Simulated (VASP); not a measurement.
A 63-atom supercell of SiC (zinc blende) holds N on the C site with a neighbouring Si vacancy in charge state +1. It is computed in two states, without spin polarization (0 μB) and with the total moment held at 2 μB, each as a single point at its own PBE-relaxed geometry. Calculation: HSE06 screened hybrid, VASP's PBE PAW potentials (set 64) (plane waves; VASP). Run with PREC = Normal, LREAL = Auto, ISYM = 0, NELECT = 252.0, EDIFF = 1E-5, 400 eV cut-off, 1×1×1 Γ-centred mesh, Gaussian smearing of 0.050 eV, potentials Si C N.

The cell is charged, with a uniform compensating background. The supercell is sampled at Γ alone, which is coarse: total energies, pressure and levels can be off, energies of defects by several tenths of an eV.

**Question.** Which spin state lies lower in this calculation, and by how much? Does that settle the order?

**Answer.** The state with 0 μB lies lower, by 0.06 eV. That is less than the error that sampling at Γ alone can bring, so the two states are close and their order isn't settled. An open-shell singlet wasn't tried.

The cell is a supercell with a defect, built from SiC (zinc blende). The cell's shape comes from a PBE relaxation.
